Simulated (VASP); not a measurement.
Computed with PBE GGA, VASP's PBE PAW potentials (set 64) (plane waves; VASP).

The input files of a VASP run:

### KPOINTS
```
Automatic mesh
0
Gamma
  10 10 10
0 0 0
```

### POSCAR
```
SiC
4.37940
  0.0000000000   0.4999999552   0.4999999552
  0.4999999552   0.0000000000   0.4999999552
  0.4999999552   0.4999999552   0.0000000000
Si C
1 1
Direct
  0.0000000000   0.0000000000   0.0000000000
  0.2500000000   0.2500000000   0.2500000000
```

INCAR:
```
SYSTEM = SiC
PREC = Accurate
ENCUT = 520
EDIFF = 1E-8
NELM = 100
ALGO = Normal
LREAL = .FALSE.
LASPH = .TRUE.
ISMEAR = 0
SIGMA = 0.01
GGA = PE
LWAVE = .FALSE.
LCHARG = .FALSE.
LEPSILON = .TRUE.
```

POTCAR, in this order: Si C (PBE.64 set). Program: vasp_std.

Task: What will the output report for the number of irreducible k-points (NKPTS), largest plane-wave count, number of space-group operations, FFT grid (NGX, NGY, NGZ)?

Result: 
The number of irreducible k-points (NKPTS) comes out as 47. The largest plane-wave count comes out as 588, the number of space-group operations is 24 and the FFT grid (NGX, NGY, NGZ) is 24 × 24 × 24.

The compound is SiC in the zinc blende structure. It was relaxed first.
